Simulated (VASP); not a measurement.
**From one sheet to two: 1T-ZrSe2 monolayer**

Aim: relax 1T-ZrSe2 monolayer, place its levels against the vacuum, then find how two sheets stack and bind.

Method: optB86b-vdW; plane waves and PAW (Zr_sv, Se), in the first sound run; inputs show where later runs differ, in VASP 6.6.1.

**1. Set-up**

The cell holds 3 atoms: 1 Zr and 2 Se. Its edges and angles: a = 3.790 Å, b = 3.790 Å, c = 22.000 Å, α = 90.0°, β = 90.0°, γ = 120.0°. Vacuum lies along c.

Coordinates:

```xyz
3
Lattice="3.7900 0.0000 0.0000 -1.8950 3.2822 0.0000 0.0000 0.0000 22.0000" Properties=species:S:1:pos:R:3
Zr    0.0000    0.0000   11.0000
Se    0.0000    2.1882    9.5000
Se    1.8950    1.0941   12.5000
```

**2. Relaxing the monolayer**

The sheet's cell relaxes in its plane with the atoms, while the vacuum is kept.

Contents of INCAR:

```
SYSTEM = ZrSe2
PREC = Normal
ENCUT = 350
EDIFF = 1E-06
NELM = 120
ISMEAR = 0
SIGMA = 0.03
LREAL = .FALSE.
ALGO = Normal
GGA = MK
AGGAC = 0
LUSE_VDW = .TRUE.
PARAM1 = 0.1234
PARAM2 = 1
LASPH = .TRUE.
NBANDS = 18
LORBIT = 11
LWAVE = .FALSE.
LCHARG = .FALSE.
KPAR = 4
IBRION = 2
NSW = 50
ISIF = 3
EDIFFG = -0.015
POTIM = 0.4
IDIPOL = 3
LDIPOL = .TRUE.
DIPOL = 0.5 0.5 0.5
LATTICE_CONSTRAINTS = .TRUE. .TRUE. .FALSE.
```

Contents of POSCAR:

```
ZrSe2
1.0
    3.7900000000      0.0000000000      0.0000000000
   -1.8950000000      3.2822362803      0.0000000000
    0.0000000000      0.0000000000     22.0000000000
Zr Se
1 2
Direct
    0.0000000000      0.0000000000      0.5000000000
    0.3333333333      0.6666666667      0.4318181818
    0.6666666667      0.3333333333      0.5681818182
```

Contents of KPOINTS:

```
Automatic mesh
0
Gamma
9 9 1
0 0 0
```

Potentials, in the order of the species: Zr_sv and Se (PBE family, release 64).

Started as:

```sh
> mpirun -np 4 vasp_std
```

The program printed:

```text
[banner, memory and clock lines left out]
running    4 mpi-ranks, on    1 nodes
 distrk:  each k-point on    1 cores,    4 groups
 distr:  one band on    1 cores,    1 groups

 POSCAR found type information on POSCAR ZrSe
 POSCAR found :  2 types and       3 ions
|                                                                             |
|               ----> ADVICE to this user running VASP <----                  |
|                                                                             |
|     You have switched on vdW-DFT.                                           |
|     This routine was written and supplied by Jiri Klimes. We recommend      |
|     that you carefully read and cite the following publications:            |
|       J. Klimes, D.R. Bowler, A. Michelides                                 |
|          J. Phys.: Cond Matt. 22 022201 (2010)                              |
|       J. Klimes, D.R. Bowler, A. Michelides                                 |
|          Phys. Rev. B. 83, 195131 (2011)                                    |
|     and references therein.                                                 |
|                                                                             |

|                                                                             |
|               ----> ADVICE to this user running VASP <----                  |
|                                                                             |
|     You enforced a specific xc type in the INCAR file but a different       |
|     [... a line on the potential file left out ...]
|     I HOPE YOU KNOW WHAT YOU ARE DOING!                                     |
|                                                                             |

 LDA part: xc-table for (Slater+PW92), standard interpolation
 POSCAR, INCAR and KPOINTS ok, starting setup
 FFT: planning ... GRIDC
 FFT: planning ... GRID_SOFT
 FFT: planning ... GRID
 WAVECAR not read
 entering main loop
       N       E                     dE             d eps       ncg     rms          rms(c)
DAV:   1     0.141699280055E+03    0.14170E+03   -0.89417E+03   536   0.744E+02
DAV:   2    -0.635576979179E+00   -0.14233E+03   -0.13852E+03   608   0.193E+02
DAV:   3    -0.149576947125E+02   -0.14322E+02   -0.14280E+02   762   0.565E+01
DAV:   4    -0.153320051540E+02   -0.37431E+00   -0.37388E+00   630   0.807E+00
DAV:   5    -0.153409678549E+02   -0.89627E-02   -0.89607E-02   694   0.107E+00    0.141E+01
DAV:   6    -0.137441048431E+02    0.15969E+01   -0.57304E+00   490   0.126E+01    0.564E+00
DAV:   7    -0.137009822079E+02    0.43123E-01   -0.55710E-01   626   0.382E+00    0.219E+00
DAV:   8    -0.137049108627E+02   -0.39287E-02   -0.70920E-02   570   0.154E+00    0.405E-01
DAV:   9    -0.137032156129E+02    0.16952E-02   -0.80985E-03   590   0.581E-01    0.200E-01
DAV:  10    -0.137021979731E+02    0.10176E-02   -0.13009E-03   694   0.229E-01    0.758E-02
DAV:  11    -0.137016531253E+02    0.54485E-03   -0.99037E-05   608   0.472E-02    0.277E-02
DAV:  12    -0.137007414760E+02    0.91165E-03   -0.33627E-04   584   0.724E-02    0.227E-02
DAV:  13    -0.137002731554E+02    0.46832E-03   -0.13055E-04   622   0.519E-02    0.156E-02
DAV:  14    -0.137001651729E+02    0.10798E-03   -0.49902E-05   442   0.355E-02    0.100E-02
DAV:  15    -0.137002736719E+02   -0.10850E-03   -0.54763E-05   572   0.287E-02    0.252E-03
DAV:  16    -0.137003105814E+02   -0.36909E-04   -0.17340E-06   518   0.561E-03    0.197E-03
DAV:  17    -0.137003447832E+02   -0.34202E-04   -0.21026E-06   452   0.538E-03    0.636E-04
DAV:  18    -0.137003499865E+02   -0.52033E-05   -0.75045E-07   426   0.314E-03    0.205E-04
DAV:  19    -0.137003504392E+02   -0.45270E-06   -0.19265E-07   422   0.161E-03
   1 F= -.13700350E+02 E0= -.13700350E+02  d E =-.137004E+02
 curvature:   0.00 expect dE= 0.000E+00 dE for cont linesearch  0.000E+00
 trial: gam= 0.00000 g(F)=  0.539E-01 g(S)=  0.300E-01 ort = 0.000E+00 (trialstep = 0.100E+01)
 search vector abs. value=  0.839E-01
 bond charge predicted
       N       E                     dE             d eps       ncg     rms          rms(c)
DAV:   1    -0.138272872304E+02   -0.12694E+00   -0.61519E+00   440   0.182E+01    0.326E+00
DAV:   2    -0.137589634772E+02    0.68324E-01   -0.31612E-01   514   0.434E+00    0.124E+00
DAV:   3    -0.137343396451E+02    0.24624E-01   -0.81789E-02   622   0.187E+00    0.257E-01
DAV:   4    -0.137354828818E+02   -0.11432E-02   -0.63550E-03   710   0.415E-01    0.163E-01
DAV:   5    -0.137364168328E+02   -0.93395E-03   -0.28437E-03   794   0.233E-01    0.727E-02
DAV:   6    -0.137365162260E+02   -0.99393E-04   -0.17506E-04   776   0.722E-02    0.351E-02
DAV:   7    -0.137365707408E+02   -0.54515E-04   -0.30165E-05   564   0.372E-02    0.889E-03
DAV:   8    -0.137366184100E+02   -0.47669E-04   -0.68825E-06   600   0.101E-02    0.284E-03
DAV:   9    -0.137366703708E+02   -0.51961E-04   -0.84164E-06   584   0.948E-03    0.177E-03
DAV:  10    -0.137367391862E+02   -0.68815E-04   -0.20409E-05   584   0.124E-02    0.170E-03
DAV:  11    -0.137367744277E+02   -0.35242E-04   -0.12880E-05   588   0.953E-03    0.574E-04
DAV:  12    -0.137367848988E+02   -0.10471E-04   -0.22781E-06   528   0.454E-03    0.440E-04
DAV:  13    -0.137367896702E+02   -0.47714E-05   -0.72819E-07   492   0.246E-03    0.207E-04
DAV:  14    -0.137367942418E+02   -0.45715E-05   -0.72613E-07   474   0.233E-03    0.139E-04
DAV:  15    -0.137367953831E+02   -0.11413E-05   -0.10186E-07   476   0.110E-03    0.952E-05
DAV:  16    -0.137367958179E+02   -0.43480E-06   -0.30267E-08   402   0.751E-04
   2 F= -.13736796E+02 E0= -.13736796E+02  d E =-.364454E-01
[...]
3 F= -.13737238E+02 E0= -.13737238E+02  d E =-.368875E-01
[...]
4 F= -.13752824E+02 E0= -.13752824E+02  d E =-.155859E-01
[...]
5 F= -.13769875E+02 E0= -.13769875E+02  d E =-.326369E-01
 curvature:  -2.19 expect dE=-0.104E-03 dE for cont linesearch -0.101E-03
 ZBRENT: extrapolating
 opt :   3.4920  next Energy=   -13.769971 (dE=-0.327E-01)
 bond charge predicted
       N       E                     dE             d eps       ncg     rms          rms(c)
DAV:   1    -0.137705932336E+02   -0.71872E-03   -0.41606E-02   456   0.147E+00    0.195E-01
DAV:   2    -0.137700805384E+02    0.51270E-03   -0.23286E-03   492   0.375E-01    0.746E-02
DAV:   3    -0.137699540396E+02    0.12650E-03   -0.35915E-04   642   0.122E-01    0.370E-02
DAV:   4    -0.137699556899E+02   -0.16504E-05   -0.44252E-05   794   0.340E-02    0.223E-02
DAV:   5    -0.137699615444E+02   -0.58545E-05   -0.19637E-05   684   0.226E-02    0.519E-03
DAV:   6    -0.137699624578E+02   -0.91341E-06   -0.26945E-06   614   0.972E-03
   6 F= -.13769962E+02 E0= -.13769962E+02  d E =-.327245E-01
 curvature:  -2.09 expect dE=-0.451E-04 dE for cont linesearch -0.260E-06
 trial: gam= 0.01802 g(F)=  0.353E-05 g(S)=  0.181E-04 ort =-0.527E-04 (trialstep = 0.148E+01)
 search vector abs. value=  0.269E-04
 reached required accuracy - stopping structural energy minimisation
```

It took 7.9 min on 4 MPI ranks of Intel Xeon Platinum 8259CL at 2.50GHz (Skylake/Cascade Lake), shared host; peak memory 1.6 GiB; 31 min of CPU time.

The logs omit lines about the potential files and the build; timing stands in the text.

From OUTCAR (step 2):

```text
ion  position               nearest neighbor table
   1  0.000  0.000  0.500-   2 2.65   3 2.65   2 2.65   3 2.65   3 2.65   2 2.65
   2  0.333  0.667  0.432-   1 2.65   1 2.65   1 2.65
   3  0.667  0.333  0.568-   1 2.65   1 2.65   1 2.65

  LATTYP: Found a hexagonal cell.
 ALAT       =     3.7900000000
 C/A-ratio  =     5.8047493404

 Subroutine GETGRP returns: Found 12 space group operations
 (whereof 12 operations were pure point group operations)

The static configuration has the point symmetry D_3d.

 Found     12 irreducible k-points:

   k-points           NKPTS =     12   k-points in BZ     NKDIM =     12   number of bands    NBANDS=     18

   dimension x,y,z NGX =    18 NGY =   18 NGZ =  108
   dimension x,y,z NGXF=    36 NGYF=   36 NGZF=  216

   ENCUT  =  350.0 eV  25.72 Ry    5.07 a.u.   5.78  5.78 33.56*2*pi/ulx,y,z

   NELECT =      24.0000    total number of electrons

 k-points in reciprocal lattice and weights: Automatic mesh
   0.00000000  0.00000000  0.00000000       0.012
   0.11111111  0.00000000  0.00000000       0.074
   0.22222222  0.00000000  0.00000000       0.074
   0.33333333  0.00000000  0.00000000       0.074
   0.44444444  0.00000000  0.00000000       0.074
   0.11111111  0.11111111  0.00000000       0.074
   0.22222222  0.11111111  0.00000000       0.148
   0.33333333  0.11111111  0.00000000       0.148
   0.44444444  0.11111111  0.00000000       0.074
   0.22222222  0.22222222  0.00000000       0.074
   0.33333333  0.22222222  0.00000000       0.148
   0.33333333  0.33333333  0.00000000       0.025

 dipolmoment           0.000000      0.000000     -0.000000 electrons x Angstroem

 average (electrostatic) potential at core
       1 -87.2281       2 -60.3999       3 -60.3999

 E-fermi :  -2.5854

 k-point     1 :       0.0000    0.0000    0.0000
  band No.  band energies     occupation
    ...
      8      -5.3608      2.00000
      9      -5.3608      2.00000
     10      -4.1018      2.00000
     11      -2.8558      2.00000
     12      -2.8558      2.00000
     13      -1.7738      0.00000
     14      -1.7738      0.00000
     15      -1.2442      0.00000
     16       1.3572      0.00000
     17       1.6048      0.00000
    ...

 k-point     2 :       0.1111    0.0000    0.0000
  band No.  band energies     occupation
    ...
      8      -5.7075      2.00000
      9      -5.3028      2.00000
     10      -3.7960      2.00000
     11      -3.7838      2.00000
     12      -3.2627      2.00000
     13      -1.7196      0.00000
     14      -1.3288      0.00000
     15      -0.9783      0.00000
     16       0.9495      0.00000
     17       1.5255      0.00000
    ...

 k-point     3 :       0.2222    0.0000    0.0000
  band No.  band energies     occupation
    ...
      8      -6.1216      2.00000
      9      -5.2054      2.00000
     10      -5.1497      2.00000
     11      -3.7490      2.00000
     12      -3.6577      2.00000
     13      -1.9832      0.00000
     14      -0.7618      0.00000
     15      -0.5521      0.00000
     16       0.6678      0.00000
     17       1.4963      0.00000
    ...

Total vdW correction in eV:      4.1217670

  Total        0.0264932      0.0264932     -0.0939705     -0.0000000      0.0000000     -0.0000000
  in kB        0.1574734      0.1574734     -0.5585525     -0.0000000      0.0000000     -0.0000000
  external PRESSURE =      -0.0812019 kB  Pullay stress =       0.0000000 kB

  energy-cutoff  :      350.00
  volume of cell :      269.55
      direct lattice vectors                 reciprocal lattice vectors
     3.761339025 -0.000000000  0.000000000     0.265862767  0.153495940  0.000000000
    -1.880669512  3.257415148  0.000000000     0.000000000  0.306991880  0.000000000
     0.000000000  0.000000000 22.000000000     0.000000000  0.000000000  0.045454545

 POSITION                                       TOTAL-FORCE (eV/Angst)
 -----------------------------------------------------------------------------------
      0.00000     -0.00000     11.00000         0.000000      0.000000      0.000000
     -0.00000      2.17161      9.40721         0.000000     -0.000000     -0.006763
      1.88067      1.08581     12.59279        -0.000000      0.000000      0.006763
 -----------------------------------------------------------------------------------
    total drift:                               -0.000000      0.000000      0.000000

  FREE ENERGIE OF THE ION-ELECTRON SYSTEM (eV)
  ---------------------------------------------------
  free  energy   TOTEN  =       -13.7699624578 eV

  energy  without entropy=      -13.7699624578  energy(sigma->0) =      -13.76996246

Total vdW correction in eV:      4.1217381

 reached required accuracy - stopping structural energy minimisation

 vacuum level on the upper side and lower side of the slab         2.759         2.759

 total charge
# of ion       s       p       d       tot
------------------------------------------
    1        2.168   6.007   1.465   9.640
    2        1.465   2.399   0.027   3.892
    3        1.465   2.399   0.027   3.892
--------------------------------------------------
tot          5.099  10.806   1.518  17.423

[... 3 further parts left out ...]
```

The gap is read on the k-mesh alone, so it is an upper bound where the band edges lie off the mesh. The PAW data sets were made with PBE, which is usual practice but a small mismatch for other functionals. The run keeps the 12 symmetry operations of its start, so it cannot find a distortion of lower symmetry.

Relaxation path:

| step | energy less that of the first step (eV) | largest force (eV/Å) | pressure (GPa) | volume (Å³) |
| --- | --- | --- | --- | --- |
| 1 | 0.0000 | 0.8355 | 0.89 | 273.67 |
| 2 | -0.0364 | 0.2329 | -0.22 | 281.33 |
| 3 | -0.0369 | 0.2916 | -0.11 | 280.54 |
| 4 | -0.0525 | 0.2146 | -0.08 | 277.43 |
| 5 | -0.0695 | 0.0234 | -0.01 | 270.14 |
| 6 | -0.0696 | 0.0068 | -0.01 | 269.55 |

| cell as run | before | after | change |
| --- | --- | --- | --- |
| a (Å) | 3.790 | 3.761 | -0.8 % |
| b (Å) | 3.790 | 3.761 | -0.8 % |

The atoms that moved most (Å, along periodic axes as changes of fractional coordinates times the final cell, across vacuum about the mean position):

| atom | dx | dy | dz | length |
| --- | --- | --- | --- | --- |
| Se3 | 0.000 | 0.000 | 0.093 | 0.093 |
| Se2 | 0.000 | 0.000 | -0.093 | 0.093 |

Final coordinates:

```cif
data_structure
_symmetry_space_group_name_H-M 'P 1'
_symmetry_Int_Tables_number 1
_cell_length_a 3.7613
_cell_length_b 3.7613
_cell_length_c 22.0000
_cell_angle_alpha 90.000
_cell_angle_beta 90.000
_cell_angle_gamma 120.000
_cell_volume 269.55
loop_
_atom_site_label
_atom_site_type_symbol
_atom_site_fract_x
_atom_site_fract_y
_atom_site_fract_z
_atom_site_occupancy
Zr1 Zr 0.00000 0.00000 0.50000 1
Se2 Se 0.33333 0.66667 0.42760 1
Se3 Se 0.66667 0.33333 0.57240 1
```

This step gave:

* electronic cycles: 76
* electrons: 24
* free energy (TOTEN): -13.77 eV
* Fermi energy: -2.585 eV
* metallic: no
* dipole moment: 0, 0, 0 e·Å
* gap on the k-mesh: 0.4176 eV
* least direct gap on the k-mesh: 1.082 eV

The run ended after 6 ionic steps, 0.070 eV below its first step, once forces and stress met EDIFFG = -0.015.

[end of part 1 of 6]

[Lines on the potential files, build, host, timing and source positions are cut from VASP's logs without a mark.]

[Logs are printed without paths, hosts, clocks, repeated set-up lines and the standing remarks that a program may print on its own settings, such as how far it seeks lower states.]

[Hosts, paths, dates, database ids (printed as entryN), source tags and the programs' standing remarks are cut or masked in the printed files.]

[Runs that stopped without an error message from VASP are left out.]

[In band tables of VASP the shares of atoms and orbitals are scaled to a sum of 1 inside the atoms' spheres.]
